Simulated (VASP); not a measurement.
VASP input:

### POSCAR
```
HgSe
1
    0.0000000000     3.1008000000     3.1008000000
    3.1008000000     0.0000000000     3.1008000000
    3.1008000000     3.1008000000     0.0000000000
Hg Se
1 1
Direct
  0.0000000000   0.0000000000   0.0000000000
  0.2500000000   0.2500000000   0.2500000000
```

INCAR:
```
SYSTEM = HgSe
PREC = Accurate
ENCUT = 400
EDIFF = 1E-6
NELM = 60
ALGO = VeryFast
LREAL = .FALSE.
LASPH = .TRUE.
ISMEAR = 0
SIGMA = 0.05
GGA = PE
LMAXMIX = 6
LWAVE = .FALSE.
LCHARG = .FALSE.
ISIF = 2
NELMDL = -1
```

**KPOINTS**
```
Automatic mesh
0
Gamma
6 6 6
0 0 0
```

POTCAR, in this order: Hg Se (PBE.64 set). Program: vasp_std.

Output

standard output:
```
...
RMM:  21     0.904113026184E+03    0.45450E+00    0.45390E+00   832   0.585E+01    0.126E+02
RMM:  22     0.904485299964E+03    0.37227E+00    0.37550E+00   832   0.570E+01    0.143E+02
RMM:  23     0.904742826887E+03    0.25753E+00    0.25551E+00   832   0.556E+01    0.164E+02
RMM:  24     0.904990661622E+03    0.24783E+00    0.24832E+00   832   0.542E+01    0.182E+02
RMM:  25     0.905203571238E+03    0.21291E+00    0.21232E+00   832   0.530E+01    0.203E+02
RMM:  26     0.905416903854E+03    0.21333E+00    0.21800E+00   832   0.518E+01    0.224E+02
RMM:  27     0.905614059903E+03    0.19716E+00    0.19542E+00   832   0.508E+01    0.246E+02
RMM:  28     0.905814913311E+03    0.20085E+00    0.19955E+00   832   0.498E+01    0.268E+02
RMM:  29     0.906008339018E+03    0.19343E+00    0.18922E+00   832   0.489E+01    0.290E+02
RMM:  30     0.906204138250E+03    0.19580E+00    0.19424E+00   832   0.479E+01    0.313E+02
RMM:  31     0.906406277895E+03    0.20214E+00    0.19777E+00   832   0.471E+01    0.337E+02
RMM:  32     0.906621940975E+03    0.21566E+00    0.21387E+00   830   0.462E+01    0.360E+02
RMM:  33     0.906858288017E+03    0.23635E+00    0.23326E+00   830   0.455E+01    0.384E+02
RMM:  34     0.907118066106E+03    0.25978E+00    0.26044E+00   826   0.447E+01    0.408E+02
RMM:  35     0.907378916115E+03    0.26085E+00    0.27630E+00   828   0.440E+01    0.432E+02
RMM:  36     0.907658141628E+03    0.27923E+00    0.27608E+00   832   0.432E+01    0.457E+02
RMM:  37     0.907942180492E+03    0.28404E+00    0.29156E+00   828   0.425E+01    0.481E+02
RMM:  38     0.908200577081E+03    0.25840E+00    0.25566E+00   827   0.419E+01    0.505E+02
RMM:  39     0.908404312354E+03    0.20374E+00    0.19857E+00   828   0.413E+01    0.529E+02
RMM:  40     0.908590088681E+03    0.18578E+00    0.18355E+00   830   0.407E+01    0.554E+02
RMM:  41     0.908768137232E+03    0.17805E+00    0.17486E+00   827   0.401E+01    0.577E+02
RMM:  42     0.908883006428E+03    0.11487E+00    0.11927E+00   827   0.395E+01    0.602E+02
RMM:  43     0.908919709579E+03    0.36703E-01    0.45862E-01   815   0.389E+01    0.625E+02
RMM:  44     0.908937807419E+03    0.18098E-01    0.17765E-01   816   0.384E+01    0.649E+02
RMM:  45     0.908938583289E+03    0.77587E-03   -0.16336E-02   823   0.379E+01    0.673E+02
RMM:  46     0.908933155343E+03   -0.54279E-02   -0.59663E-02   815   0.374E+01    0.696E+02
RMM:  47     0.908818484460E+03   -0.11467E+00    0.18584E-01   807   0.371E+01    0.728E+02
RMM:  48     0.908821576808E+03    0.30923E-02    0.56491E-02   825   0.366E+01    0.751E+02
RMM:  49     0.908788582806E+03   -0.32994E-01   -0.36249E-01   832   0.362E+01    0.774E+02
RMM:  50     0.908762302373E+03   -0.26280E-01   -0.27886E-01   832   0.357E+01    0.797E+02
RMM:  51     0.908723141399E+03   -0.39161E-01   -0.41073E-01   832   0.353E+01    0.819E+02
RMM:  52     0.908652953312E+03   -0.70188E-01   -0.47967E-01   802   0.350E+01    0.851E+02
RMM:  53     0.908575898376E+03   -0.77055E-01   -0.40703E-01   821   0.346E+01    0.878E+02
RMM:  54     0.908543362726E+03   -0.32536E-01   -0.31152E-01   831   0.342E+01    0.901E+02
RMM:  55     0.908508583989E+03   -0.34779E-01   -0.36183E-01   832   0.339E+01    0.923E+02
RMM:  56     0.908478365955E+03   -0.30218E-01   -0.31493E-01   830   0.335E+01    0.945E+02
RMM:  57     0.908399931796E+03   -0.78434E-01   -0.48010E-01   806   0.332E+01    0.973E+02
RMM:  58     0.908392146014E+03   -0.77858E-02   -0.29856E-01   828   0.329E+01    0.991E+02
RMM:  59     0.908346935075E+03   -0.45211E-01   -0.38678E-01   832   0.325E+01    0.101E+03
RMM:  60     0.908320391417E+03   -0.26544E-01   -0.30864E-01   829   0.322E+01

 -----------------------------------------------------------------------------
|                                                                             |
|           W    W    AA    RRRRR   N    N  II  N    N   GGGG   !!!           |
|           W    W   A  A   R    R  NN   N  II  NN   N  G    G  !!!           |
|           W    W  A    A  R    R  N N  N  II  N N  N  G       !!!           |
|           W WW W  AAAAAA  RRRRR   N  N N  II  N  N N  G  GGG   !            |
|           WW  WW  A    A  R   R   N   NN  II  N   NN  G    G                |
|           W    W  A    A  R    R  N    N  II  N    N   GGGG   !!!           |
|                                                                             |
|     The electronic self-consistency was not achieved in the given           |
|     number of steps (NELM). The forces and other quantities evaluated       |
|     might not be reliable so examine the results carefully. If you find     |
|     spurious results, we suggest increasing NELM, if you were close to      |
|     convergence or switching to a different ALGO or adjusting the           |
|     density mixing parameters otherwise.                                    |
|                                                                             |
 -----------------------------------------------------------------------------

   1 F= 0.90832039E+03 E0= 0.90832065E+03  d E =-.513451E-03
```

**OUTCAR**
```
------------------------ aborting loop EDIFF was not reached (unconverged)  ----------------------------
  FORCE on cell =-STRESS in cart. coord.  units (eV):
  Direction    XX          YY          ZZ          XY          YZ          ZX
  --------------------------------------------------------------------------------------
  Total      310.7445135    310.7445135    310.7445135      0.0000000      0.0000000     -0.0000000
  in kB     8349.5446242   8349.5446242   8349.5446242      0.0000000      0.0000000     -0.0000000
  external PRESSURE =    8349.5446242 kB  Pullay stress =       0.0000000 kB
  volume of cell :       59.63
      direct lattice vectors                 reciprocal lattice vectors
     0.000000000  3.100800000  3.100800000    -0.161248710  0.161248710  0.161248710
     3.100800000  0.000000000  3.100800000     0.161248710 -0.161248710  0.161248710
     3.100800000  3.100800000  0.000000000     0.161248710  0.161248710 -0.161248710
  FREE ENERGIE OF THE ION-ELECTRON SYSTEM (eV)
  ---------------------------------------------------
  free  energy   TOTEN  =       908.3203914170 eV

  energy  without entropy=      908.3209048676  energy(sigma->0) =      908.32064814
```
(Selected blocks of OUTCAR.)

Task: Read input and log: which fault does this run have?
(A) ALGO = VeryFast starts from random orbitals with almost no delay (NELMDL = -1)
(B) a metal was run with a tiny SIGMA on a coarse mesh
(C) SIGMA is far too large
(D) a line-mode KPOINTS file was used for a self-consistent run

Result: A, ALGO = VeryFast starts from random orbitals with almost no delay (NELMDL = -1). Convergence was not reached. Against the sound run, the energy per atom (σ→0) rises by 456.196 eV/atom; the pressure increases by 833.42 GPa.

To mend it, set ALGO = Normal, remove NELMDL.

The mended run (PBE GGA, plane waves, VASP's PBE PAW potentials (set 64)) converges, and its OSZICAR ends with
```
   1 F= -.40724501E+01 E0= -.40722716E+01  d E =-.357089E-03
```

The compound is HgSe in the zinc blende structure. The cell was not relaxed at this level.
